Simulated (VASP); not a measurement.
A run of VASP 6.6.1 is set up as follows.

INCAR

```
SYSTEM = KCSO
PREC = Accurate ; ENCUT = 520
EDIFF = 1E-6 ; ISMEAR = -1
SIGMA = 0.1 ; LREAL = .FALSE.
LASPH = .TRUE. ; NELM = 80
ALGO = Fast ; ISIF = 2
LWAVE = .FALSE. ; LCHARG = .FALSE.
GGA = PE ; NBANDS = 20
```

File KPOINTS:

```
Automatic mesh
0
G
  4 4 3
  0 0 0
```

POSCAR

```
KCSO
1.0
    1.4221284500     -4.0872392300      0.0000011800
    0.0000000000      2.2910287500     -3.6713977000
    5.1623609600      4.0872399100     -0.0000007500
K O C S
1 1 1 1
Direct
    0.5443134005      0.5145899237      0.5065919349
    0.8833712591      0.0008728183      0.7726084308
    0.7982350763     -0.1261491703      0.9539401112
    0.1044449977      0.9465302431      0.2211863537
```

Potentials or basis: VASP PAW PBE potentials, release 64 (K_sv, O, C, S).

Launch:

```sh
$ cat potpaw_PBE.64/K_sv/POTCAR potpaw_PBE.64/O/POTCAR potpaw_PBE.64/C/POTCAR potpaw_PBE.64/S/POTCAR > POTCAR
$ mpirun -np 1 vasp_std > vasp.out
```

Problem. Estimate the pressure.

Solution. -1.3 GPa.

Problem. Estimate the largest force.

Solution. 2.175 eV/Å.

Stress tensor (GPa, compression positive):
```
-6.16 -1.02 -0.53
-1.02  0.73 -0.94
-0.53 -0.94  1.51
```

Caveat: the k mesh is coarse (spacing up to 0.43 Å⁻¹), so the values aren't converged; the standard files for N, O and F lose accuracy on very short bonds; an odd number of electrons without spin polarisation forces a metal; a magnetic or distorted state may lie lower.

Run time: the PBE single point behind this (4 atoms in its input) took 88 s on one MPI rank of Intel Xeon Platinum 8488C (Sapphire Rapids). The host was shared with other jobs.
